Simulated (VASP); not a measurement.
A convergence study with VASP on Sn (beta): one setting is varied, all else stays as given below, so the limit is that of these other settings. The cell's lengths are 1 % over those of the tabulated start and one atom is moved, so it is off equilibrium.

```
CELL_PARAMETERS angstrom
     -2.94415     2.94415     1.60590
      2.94415    -2.94415     1.60590
      2.94415     2.94415    -1.60590
ATOMIC_POSITIONS crystal
  Sn 0.25000 0.75000 0.50000
  Sn 0.00000 0.01029 0.01029
```

All values below come from PBE GGA, VASP's PBE PAW potentials (set 64) (plane waves; VASP 6.6.1). The tightest run used: 1000 eV cut-off, 14×14×14 Γ-centred mesh, first-order Methfessel-Paxton smearing of 0.10 eV, potentials Sn_d.

```csv
setting,E (eV/atom),pressure (GPa),largest force (eV/Å),plane waves
ENCUT = 150,0.0792,-235.92,0.049,245
ENCUT = 200,-3.6902,-17.32,0.199,378
ENCUT = 250,-3.7983,0.81,0.206,510
ENCUT = 300,-3.7977,0.60,0.205,673
ENCUT = 350,-3.7967,0.62,0.206,841
```

Problem. These are the cheaper rows. Estimate the results at ENCUT = 1000, and how far the last row shown lies from them.

Solution. 
| quantity | tightest run | last row shown is off by |
|---|---|---|
| E (eV/atom) | -3.7979 | 0.0012 |
| pressure (GPa) | 1.05 | -0.43 |
| largest force (eV/Å) | 0.206 | 0.000 |

Left out are rungs that failed or repeat a setting and relaxations that didn't move; long series are thinned to 24 rows.

The compound is Sn in the beta structure. The cell was not relaxed at this level, it is distorted from the ideal structure.
